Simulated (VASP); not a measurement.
# ZnCdPt3: single point with PBE

Crystal: ZnCdPt3.

```
Zn Cd Pt
1.0
     4.14567    0.00000    0.00000
     0.00000    4.14567    0.00000
     0.00000    0.00000    4.14567
Zn Cd Pt
1 1 3
Direct
  0.00000 0.00000 0.00000
  0.50000 0.50000 0.50000
  0.50000 0.00000 0.00000
  0.00000 0.50000 0.00000
  0.00000 0.00000 0.50000
```

The cell was built by a generator and needn't be a form met in nature.

```json
{
  "Program": "VASP 6.6.1",
  "Task": "single point",
  "Functional": "PBE",
  "Potentials or basis": "VASP PAW PBE potentials, release 64 (Zn, Cd, Pt)",
  "Cutoff": "520 eV",
  "k mesh": "7 × 7 × 7",
  "Occupations": "fermi-dirac, width 0.05 eV",
  "Spin": "no spin polarisation",
  "Further INCAR settings": "ALGO = Normal; EDIFF = 1e-07; NBANDS = 35"
}
```

The pressure is 84.7 GPa and the band gap on the k mesh is none (metal or under the smearing width).

Levels at points of the mesh, in eV from the Fermi level:
```csv
k point,band 23,band 24,band 25,band 26,band 27,band 28,band 29,band 30,band 31,band 32
"(0.00, 0.00, 0.00)",-0.56,-0.41,-0.41,-0.41,-0.30,-0.25,-0.25,6.00,6.09,6.09
```

It took 64 s on 1 thread of AMD EPYC 7R43 64-Core Processor (Zen 3), with other jobs on the host, peak memory 0.16 GiB.

Caveat: the pressure on the cell as given is tens of GPa. Spin-orbit coupling is left out, which matters for the levels of Pt.
